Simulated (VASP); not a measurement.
VASP runs on PIr₂ (space group Fm-3m) share one base input (LDA (Ceperley-Alder, Perdew-Zunger), plane waves, VASP's LDA PAW potentials (set 64)) and change the settings named in each case.

**INCAR**
```
SYSTEM = PIr2
PREC = Accurate; ENCUT = 300; LREAL = F
LASPH = T
EDIFF = 1E-6; NELM = 100; ALGO = Normal
LMAXMIX = 6
ISMEAR = 0; SIGMA = 0.05
ISIF = 2
LWAVE = F; LCHARG = F
```

### KPOINTS
```
Automatic mesh
0
Gamma
10 10 10
0 0 0
```

File POSCAR:
```
PIr2
5.557490
  0.0000000000   0.5000000000   0.5000000000
  0.5000000000   0.0000000000   0.5000000000
  0.5000000000   0.5000000000   0.0000000000
P Ir
1 2
Cart
  0.0000000000   0.0000000000   0.0000000000
  0.2500000000   0.2500000000   0.2500000000
  0.7500000000   0.7500000000   0.7500000000
```

POTCAR, in this order: P Ir (LDA.64 set). Program: vasp_std.

```csv
change,E(σ→0) (eV/atom),pressure (GPa),−TS (eV)
base run,-9.3326,-7.40,-0.0002
"GGA = PS, POTCAR P Ir (PBE.64 set)",-8.8988,-3.61,-0.0002
"GGA_COMPAT = .FALSE., LNONCOLLINEAR = .TRUE., LSORBIT = .TRUE., MAGMOM = 0.0 0.0 0.0 0.0 0.0 0.0 0.0 0.0 0.0, program vasp_ncl",-9.5618,-7.05,-0.0010
KPOINTS 4×4×4 Γ-centred mesh,-9.3435,-7.21,-0.0042
```
 Energies of different potentials or functionals have different zeros.  Unless said otherwise, spin-orbit coupling is left out, though it shifts the bands of the heavy elements here. At 300 eV the pressure can carry a Pulay error.

Left out are runs that ran out of time, are held back, or changed the cell or the kind of run, fixed moments of cells without a moment, rows past the twelfth, gaps on odd meshes, pressures of charged cells and columns that move by less than the noise.

The structure comes from a computed database's PIr2 entry (Fm-3m); how it stands against other phases isn't given here. The cell was not relaxed at this level.
